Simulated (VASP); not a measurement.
VASP runs on CsBr (CsCl type) share one base input (PBE GGA, plane waves, VASP's PBE PAW potentials (set 64)) and change the settings named in each case.

POSCAR:
```
CsBr
1
    4.2223850000     0.0000000000     0.0000000000
    0.0000000000     4.1885590000     0.0000000000
    0.0000000000     0.0000000000     4.3024850000
Cs Br
1 1
Direct
  0.0000000000   0.0000000000   0.0000000000
  0.5125570000   0.5000000000   0.5000000000
```

**KPOINTS**
```
Automatic mesh
0
Gamma
6 6 6
0 0 0
```

INCAR:
```
ISMEAR = 0   ! Gaussian
GGA = PE   ! PBE
ALGO = Normal
EDIFF = 1E-6   ! SCF stop (eV)
ISIF = 2
PREC = Accurate
LREAL = F   ! projection in real space or not
LASPH = T   ! aspherical one-centre terms
SIGMA = 0.05   ! width (eV)
LMAXMIX = 4
LWAVE = F
NELM = 100   ! most electronic steps
LCHARG = F
ENCUT = 400   ! plane-wave cut-off (eV)
SYSTEM = CsBr
```

POTCAR, in this order: Cs_sv Br (PBE.64 set). Program: vasp_std.

| change | E(σ→0) (eV/atom) | pressure (GPa) | largest force (eV/Å) | gap on the mesh (eV) |
|---|---|---|---|---|
| base run | -2.9885 | 1.74 | 0.057 | 4.59 |
| GGA removed, LMIXTAU = .TRUE., METAGGA = R2SCAN | -21.1505 | (withheld) | (withheld) | 5.25 |
| GGA removed, LMIXTAU = .TRUE., METAGGA = TPSS | -11.1534 | 1.44 | 0.057 | 4.89 |
| GGA = RP | -2.7402 | (withheld) | (withheld) | (withheld) |
| GGA removed, LMIXTAU = .TRUE., METAGGA = SCAN | -30.5718 | 0.87 | 0.068 | 5.25 |
| GGA = AM | -2.9593 | 1.07 | 0.049 | 4.55 |
| GGA = PS | -3.1717 | 0.10 | 0.048 | 4.39 |

Problem. Some entries are withheld; supply them.

Solution. 
- GGA removed, LMIXTAU = .TRUE., METAGGA = R2SCAN, pressure (GPa): 1.10
- GGA removed, LMIXTAU = .TRUE., METAGGA = R2SCAN, largest force (eV/Å): 0.064
- GGA = RP, pressure (GPa): 3.42
- GGA = RP, largest force (eV/Å): 0.062
- GGA = RP, gap on the mesh (eV): 4.87

Energies of different potentials or functionals have different zeros. Unless said otherwise, spin-orbit coupling is left out, though it shifts the bands of the heavy elements here.

Left out are runs that ran out of time, are held back, or changed the cell or the kind of run, fixed moments of cells without a moment, rows past the twelfth, gaps on odd meshes, pressures of charged cells and columns that move by less than the noise.

The compound is CsBr in the CsCl type structure. The cell was not relaxed at this level, it is distorted from the ideal structure.
